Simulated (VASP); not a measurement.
# Nb3AlC2 (I4/mmm) in VASP: single point with PBE

Aim: the single point of Nb3AlC2 with PBE.

Everything below comes from runs of VASP 6.6.1. Logs are shortened: lines on timing, memory, paths and dates and some standing lists are left out, and cuts for length are marked.

**1. The cell of the first run**

Symmetry: I4/mmm, No. 139, tetragonal system. Conventional cell: a = 4.224 Å, b = 4.224 Å, c = 9.813 Å, α = 90.00°, β = 90.00°, γ = 90.00°. Within 3.7 Å of Al (site symmetry 4/mmm) lie 10 C at 2.75 to 3.68 Å and 12 Nb at 2.99 to 3.24 Å. Nb (site symmetry -4m2) has 4 C at 2.13 Å within 2.8 Å. Nb (site symmetry 4/mmm) has 2 C at 2.15 Å within 2.8 Å. Within 2.8 Å of C (site symmetry 4mm) lie 5 Nb at 2.13 to 2.15 Å and 1 Al at 2.75 Å.

The cell was generated, and may not be a known phase.

**2. Single point, PBE, collinear spin**

INCAR

```
SYSTEM = Nb3AlC2
ALGO = Normal
EDIFF = 1E-6
ENCUT = 600
GGA = PE
GGA_COMPAT = .FALSE.
ISIF = 2
ISMEAR = 0
ISPIN = 2
LASPH = .TRUE.
LCHARG = .TRUE.
LELF = .TRUE.
LMAXMIX = 4
LORBIT = 11
LREAL = .FALSE.
LVHAR = .TRUE.
LWAVE = .FALSE.
MAGMOM = 0 1 1 1 0 0
NBANDS = 38
NELM = 200
PREC = Accurate
SIGMA = 0.1
```

KPOINTS

```
k-points
0
G
  6 6 6
  0 0 0
```

POSCAR

```
Nb3AlC2
1.0
   -2.1118166142      2.1118166142      4.9063549515
    2.1118166142     -2.1118166142      4.9063549515
    2.1118166142      2.1118166142     -4.9063549515
Al Nb C
1 3 2
Direct
    0.0000000000      0.0000000000      0.0000000000
    0.7500000000      0.2500000000      0.5000000000
    0.2500000000      0.7500000000      0.5000000000
    0.5000000000      0.5000000000      0.0000000000
    0.2805621388      0.2805621388      0.0000000000
    0.7194378612      0.7194378612      0.0000000000
```

Potentials or basis: VASP PAW PBE potentials, release 64 (Al, Nb_sv, C).

The run is started by

```console
> cat potpaw_PBE.64/Al/POTCAR potpaw_PBE.64/Nb_sv/POTCAR potpaw_PBE.64/C/POTCAR > POTCAR
> mpirun -np 1 vasp_std > vasp.out
```

OUTCAR:

```text
SYSTEM = Nb3AlC2
   EDIFF = 1E-6
   ENCUT = 600
   GGA = PE
   ISIF = 2
   ISMEAR = 0
   ISPIN = 2
   LASPH = .TRUE.
   LORBIT = 11
   LREAL = .FALSE.
   NELM = 200
   PREC = Accurate

 ion  position               nearest neighbor table
   1  0.000  0.000  0.000-   4 2.99   4 2.99   4 2.99   4 2.99
   2  0.750  0.250  0.500-   5 2.13   6 2.13   5 2.13   6 2.13   3 2.99   3 2.99   3 2.99   3 2.99

   3  0.250  0.750  0.500-   5 2.13   6 2.13   5 2.13   6 2.13   2 2.99   2 2.99   2 2.99   2 2.99

   4  0.500  0.500  0.000-   5 2.15   6 2.15   1 2.99   1 2.99   1 2.99   1 2.99
   5  0.281  0.281  0.000-   2 2.13   3 2.13   3 2.13   2 2.13   4 2.15
   6  0.719  0.719  0.000-   3 2.13   2 2.13   2 2.13   3 2.13   4 2.15

  LATTYP: Found a body centered tetragonal cell.
 ALAT       =     4.2236332284
 C/A-ratio  =     2.3232864627

  Lattice vectors:

 A1 = (  -2.1118166142,   2.1118166142,   4.9063549515)
 A2 = (   2.1118166142,  -2.1118166142,   4.9063549515)
 A3 = (   2.1118166142,   2.1118166142,  -4.9063549515)

Analysis of symmetry for initial positions (statically):
=====================================================================
 Subroutine PRICEL returns:
 Original cell was already a primitive cell.

 Routine SETGRP: Setting up the symmetry group for a
 body centered tetragonal supercell.

 Subroutine GETGRP returns: Found 16 space group operations
 (whereof 16 operations were pure point group operations)
 out of a pool of 16 trial point group operations.

The static configuration has the point symmetry D_4h.

Analysis of symmetry for dynamics (positions and initial velocities):
=====================================================================
 Subroutine PRICEL returns:
 Original cell was already a primitive cell.

 Routine SETGRP: Setting up the symmetry group for a
 body centered tetragonal supercell.

 Subroutine GETGRP returns: Found 16 space group operations
 (whereof 16 operations were pure point group operations)
 out of a pool of 16 trial point group operations.

The dynamic configuration has the point symmetry D_4h.

Analysis of structural, dynamic, and magnetic symmetry:
=====================================================================
 Subroutine PRICEL returns:
 Original cell was already a primitive cell.

 Routine SETGRP: Setting up the symmetry group for a
 body centered tetragonal supercell.

 Subroutine GETGRP returns: Found 16 space group operations
 (whereof 16 operations were pure point group operations)
 out of a pool of 16 trial point group operations.

The overall configuration has the point symmetry D_4h.

 Subroutine INISYM returns: Found 16 space group operations
 (whereof 16 operations are pure point group operations),
 and found     1 'primitive' translations

----------------------------------------------------------------------------------------

                                     Primitive cell

  volume of cell :      87.5248

  direct lattice vectors                    reciprocal lattice vectors
    -2.111816614  2.111816614  4.906354952     0.000000000  0.236762982  0.101908648
     2.111816614 -2.111816614  4.906354952     0.236762982  0.000000000  0.101908648
     2.111816614  2.111816614 -4.906354952     0.236762982  0.236762982  0.000000000

  length of vectors
     5.743853910  5.743853910  5.743853910     0.257763617  0.257763617  0.334833421

  position of ions in fractional coordinates (direct lattice)
     0.000000000  0.000000000  0.000000000
     0.750000000  0.250000000  0.500000000
     0.250000000  0.750000000  0.500000000
     0.500000000  0.500000000  0.000000000
     0.280562139  0.280562139  0.000000000
     0.719437861  0.719437861  0.000000000

  ion indices of the primitive-cell ions
   primitive index   ion index
                 1           1
                 2           2
                 3           3
                 4           4
                 5           5
                 6           6

----------------------------------------------------------------------------------------

 KPOINTS: k-points

Automatic generation of k-mesh.
 Grid dimensions read from file:
[... 47 lines left out ...]
   k-points           NKPTS =     30   k-points in BZ     NKDIM =     30   number of bands    NBANDS=     38
   number of dos      NEDOS =    301   number of ions     NIONS =      6
   total plane-waves  NPLWV = 110592
   dimension x,y,z NGX =    48 NGY =   48 NGZ =   48
   dimension x,y,z NGXF=    96 NGYF=   96 NGZF=   96
   ions per type =               1   3   2
   NGX,Y,Z   is equivalent  to a cutoff of  13.89, 13.89, 13.89 a.u.
   NGXF,Y,Z  is equivalent  to a cutoff of  27.79, 27.79, 27.79 a.u.
 SYSTEM =  Nb3AlC2
   PREC   = accura    normal or accurate (medium, high low for compatibility)
   ISTART =      0    job   : 0-new  1-cont  2-samecut
   ICHARG =      2    charge: 1-file 2-atom 10-const
   ISPIN  =      2    spin polarized calculation?
   LNONCOLLINEAR =      F non collinear calculations
   LSORBIT =      F    spin-orbit coupling
   LASPH  =      T    aspherical Exc in radial PAW
   ENCUT  =  600.0 eV  44.10 Ry    6.64 a.u.  11.47 11.47 11.47*2*pi/ulx,y,z
   NELM   =    200;   NELMIN=  2; NELMDL= -5     # of ELM steps
   EDIFF  = 0.1E-05   stopping-criterion for ELM
   LREAL  =      F    real-space projection
   EDIFFG = 0.1E-04   stopping-criterion for IOM
   NSW    =      0    number of steps for IOM
   IBRION =     -1    ionic relax: 0-MD 1-quasi-New 2-CG
   NFREE  =      0    steps in history (QN), initial steepest desc. (CG)
   ISIF   =      2    stress and relaxation
   ISYM   =      2    0-nonsym 1-usesym 2-fastsym
   POTIM  = 0.5000    time-step for ionic-motion
   TEBEG  =    0.0;   TEEND  =   0.0 temperature during run
   PSTRESS=    0.0 pullay stress
   NELECT =      50.0000    total number of electrons
   NUPDOWN=      -1.0000    fix difference up-down
   EMIN   =  10.00;   EMAX   =-10.00  energy-range for DOS
   EFERMI =   0.00;   METHOD = LEGACY
   ISMEAR =     0;   SIGMA  =   0.10  broadening in eV -4-tet -1-fermi 0-gaus
   EFERMI_NEDOS =   21; number of points for ismear=-14 and -15
   IALGO  =     38    algorithm
   IMIX   =      4    mixing-type and parameters
     AMIX     =   0.40;   BMIX     =  1.00
     AMIX_MAG =   1.60;   BMIX_MAG =  1.00
  volume/ion in A,a.u.               =      14.59        98.44
  Fermi-wavevector in a.u.,A,eV,Ry     =   1.358379  2.566965 25.105392  1.845194
  Thomas-Fermi vector in A             =   2.485218
   LORBIT       =     11    0 simple, 1 ext, 2 COOP (PROOUT), +10 PAW based schemes
   GGA     = PE    functional components
   LHFCALC =     F    Hartree Fock is set to
   AEXX    =    0.0000 exact exchange contribution
   IVDW    =     0    specifies the selected vdW correction
   LEPSILON=     F    determine dielectric tensor
   LRPA    =     F    only Hartree local field effects (RPA)
 spin polarized calculation
 Gauss-broadening in eV      SIGMA  =   0.10
  energy-cutoff  :      600.00
  volume of cell :       87.52
 maximum number of plane-waves:      2975
 NGX is ok and might be reduce to    48
   NGX = 23   NGY = 23   NGZ = 23

 number of electron      50.0000000 magnetization       0.0011901

 number of electron      50.0000000 magnetization      -0.0000895

 Free energy of the ion-electron system (eV)
  ---------------------------------------------------
  ext. energy  EPLUGINS =         0.00000000
  ---------------------------------------------------
  free energy    TOTEN  =       -54.13353072 eV

  energy without entropy =      -54.12465976  energy(sigma->0) =      -54.12909524

 E-fermi :   9.9302     XC(G=0): -11.7706

 val. band max:        9.9204959492   @ k =   0.5000   0.5000   0.5000
 cond. band min:       9.9302877292   @ k =  -0.1667   0.1667   0.0000
 fundamental gap:      0.0097917800
 Fermi energy:         9.9301960360

 spin component 1

 k-point     1 :       0.0000    0.0000    0.0000
  band No.  band energies     occupation
      1     -45.3621      1.00000
      2     -45.2878      1.00000
      3     -45.1863      1.00000
      4     -21.7574      1.00000
      5     -21.7574      1.00000
      6     -21.7084      1.00000
[... 949 lines left out ...]
     36      14.6637      0.00000
     37      15.2673      0.00000

 [... further k-points ...]

 spin component 2

 k-point     1 :       0.0000    0.0000    0.0000
  band No.  band energies     occupation
      1     -45.3621      1.00000
      2     -45.2878      1.00000
      3     -45.1863      1.00000
      4     -21.7575      1.00000
      5     -21.7575      1.00000
      6     -21.7084      1.00000
[... 949 lines left out ...]
     36      14.6636      0.00000
     37      15.2673      0.00000

 [... further k-points ...]

 [bands above 37 left out]

------------------------ aborting loop because EDIFF is reached ----------------------------------------

  FORCE on cell =-STRESS in cart. coord.  units (eV):
  Direction    XX          YY          ZZ          XY          YZ          ZX
  --------------------------------------------------------------------------------------
  -------------------------------------------------------------------------------------
  Total       -0.2680632     -0.2680632     -0.1219353      0.0000000      0.0000000      0.0000000
  in kB       -4.9070036     -4.9070036     -2.2320747      0.0000000      0.0000000      0.0000000
  external PRESSURE =      -4.0153606 kB  Pullay stress =       0.0000000 kB

 VOLUME and BASIS-vectors are now :
 -----------------------------------------------------------------------------
  energy-cutoff  :      600.00
  volume of cell :       87.52
      direct lattice vectors                 reciprocal lattice vectors
    -2.111816614  2.111816614  4.906354952     0.000000000  0.236762982  0.101908648
     2.111816614 -2.111816614  4.906354952     0.236762982  0.000000000  0.101908648
     2.111816614  2.111816614 -4.906354952     0.236762982  0.236762982  0.000000000

 POSITION                                       TOTAL-FORCE (eV/Angst)
 -----------------------------------------------------------------------------------
      0.00000      0.00000      0.00000         0.000000      0.000000      0.000000
      0.00000      2.11182      2.45318         0.000000      0.000000      0.000000
      2.11182      0.00000      2.45318         0.000000      0.000000      0.000000
      0.00000      0.00000      4.90635         0.000000      0.000000      0.000000
      0.00000      0.00000      2.75307         0.000000      0.000000     -0.011836
      0.00000      0.00000      7.05964        -0.000000     -0.000000      0.011836
 -----------------------------------------------------------------------------------
    total drift:                                0.000000     -0.000000      0.000000

  FREE ENERGIE OF THE ION-ELECTRON SYSTEM (eV)
  ---------------------------------------------------
  free  energy   TOTEN  =       -54.1335307248 eV

  energy  without entropy=      -54.1246597555  energy(sigma->0) =      -54.12909524

 total charge

# of ion       s       p       d       tot
------------------------------------------
    1        0.407   0.317   0.000   0.724
    2        2.175   6.076   2.466  10.718
    3        2.175   6.076   2.466  10.718
    4        2.144   6.013   2.428  10.585
    5        0.906   1.544   0.000   2.450
    6        0.906   1.544   0.000   2.450
--------------------------------------------------
tot          8.714  21.571   7.361  37.646

 magnetization (x)

# of ion       s       p       d       tot
------------------------------------------
    1        0.000   0.000   0.000   0.000
    2        0.000  -0.000   0.000   0.000
    3        0.000  -0.000   0.000   0.000
    4        0.000  -0.000   0.000   0.000
    5       -0.000  -0.000   0.000  -0.000
    6       -0.000  -0.000   0.000  -0.000
--------------------------------------------------
tot          0.000  -0.000   0.000   0.000
```

It took 6.7 min on 1 thread of Oxide Virtual Turin-like, shared host; peak memory 0.48 GiB.

What came out:

| Quantity | Value |
| --- | --- |
| Free energy | -54.1335 eV |
| Pressure | -0.4 GPa |
| Largest force | 0.012 eV/Å |
| Band gap on the k mesh | zero (filled and empty bands overlap) |
| Net moment | 0.00 μB per cell |
| Valence electrons inside the program's atomic spheres | Al 0.72; Nb 10.72, 10.59 (each value once); C 2.45 |

Forces on the atoms (eV/Å):
```
Al   0.000  0.000  0.000
Nb   0.000  0.000  0.000
Nb   0.000  0.000  0.000
Nb   0.000  0.000  0.000
C    0.000  0.000 -0.012
C    0.000  0.000  0.012
```

Levels at points of the mesh, in eV from the Fermi level:
Spin up:
```
           k point  band 21  band 22  band 23  band 24  band 25  band 26  band 27  band 28  band 29  band 30
(0.00, 0.00, 0.00)    -3.01    -3.01    -1.38     0.36     0.62     0.62     1.01     1.46     1.46     2.10
(0.50, 0.00, 0.00)    -3.26    -2.53    -2.28    -1.32    -0.51     0.27     0.53     1.62     2.30     2.46
(0.50, 0.50, 0.00)    -2.68    -2.57    -1.55    -1.55    -0.55     0.13     0.59     1.97     2.55     2.90
(0.50, 0.50, 0.50)    -2.39    -2.39    -2.06    -1.50    -0.01     0.84     0.84     1.23     1.23     2.09
```
Spin down:
```csv
k point,band 23,band 24,band 25,band 26,band 27,band 28
"(0.00, 0.00, 0.00)",-1.38,0.36,0.62,0.62,1.01,1.46
"(0.50, 0.00, 0.00)",-2.28,-1.32,-0.51,0.27,0.53,1.62
"(0.50, 0.50, 0.00)",-1.55,-1.55,-0.55,0.13,0.59,1.97
"(0.50, 0.50, 0.50)",-2.06,-1.50,-0.01,0.84,0.84,1.23
```
